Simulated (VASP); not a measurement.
Set up this calculation in VASP 6.6.1, as the native input.

```yaml
Task: relaxation of cell and atoms
Functional: PBE
Potentials_or_basis: VASP PAW PBE potentials, release 64 (Hf_pv, In_d, Se)
Cutoff: 520 eV
k_mesh: 3 × 3 × 2
Occupations: gaussian, width 0.15 eV
Spin: no spin polarisation
Further_INCAR_settings: PREC = Normal; ALGO = Fast; EDIFF = 0.0001; IBRION = 2; EDIFFG = -0.08; NSW = 24; ISIF = 3
```

The structure of HfIn2Se5 lies in POSCAR:

```
HfIn2Se5
1.0
    5.1401559700      0.0000000000      0.0000000000
    0.0000000000      5.1401559700      0.0000000000
    0.0000000000      0.0000000000      7.1352887900
Hf In Se
1 2 5
Direct
    0.5000000000      0.5000000000      0.5000000000
    0.5000000000      0.5000000000      0.0000000000
    0.0000000000      0.0000000000      0.5000000000
    0.5000000000      0.0000000000      0.2500000000
    0.0000000000      0.5000000000      0.2500000000
    0.5000000000      0.0000000000      0.7500000000
    0.0000000000      0.5000000000      0.7500000000
    0.0000000000      0.0000000000      0.0000000000
```

The cell was built by a generator and needn't be a form met in nature.

One way to write it, as run:

INCAR

```
SYSTEM = HfIn2Se5
ALGO = Fast
EDIFF = 1E-4
EDIFFG = -0.08
ENCUT = 520
GGA = PE
IBRION = 2
ISIF = 3
ISMEAR = 0
LASPH = .True.
LCHARG = .False.
LREAL = .False.
LWAVE = .False.
NELM = 60
NSW = 24
PREC = Normal
SIGMA = 0.15
```

KPOINTS

```
k-points
0
Gamma
  3 3 2
  0 0 0
```

Potentials or basis: VASP PAW PBE potentials, release 64 (Hf_pv, In_d, Se).

The run is started by

```sh
$ cat potpaw_PBE.64/Hf_pv/POTCAR potpaw_PBE.64/In_d/POTCAR potpaw_PBE.64/Se/POTCAR > POTCAR
$ mpirun -np 1 vasp_std > vasp.out
```

It gave:

```
Relaxed volume                         : 22.55 Å³/atom
Relaxed cell                           : a = 4.885 Å, b = 4.885 Å, c = 7.562 Å, α = 90.00°, β = 90.00°, γ = 90.00°
Space group after relaxing (to 0.05 Å) : P4/mmm (No. 123)
Energy gained by relaxing              : 123.3 meV/atom
Ionic steps                            : 14
Pressure after relaxing                : 0.1 GPa
Largest force after relaxing           : 0.070 eV/Å
Band gap on the k mesh                 : none (metal or under the smearing width)
```

Caveat: the k mesh is coarse (spacing up to 0.44 Å⁻¹), so the values aren't converged; the relaxation stopped at a loose force limit of 0.08 eV/Å, so its end isn't a converged minimum.

Wall time 5 min on 1 thread of Intel(R) Xeon(R) Platinum 8259CL CPU @ 2.50GHz (Skylake/Cascade Lake), with other jobs on the host, peak memory 0.22 GiB.
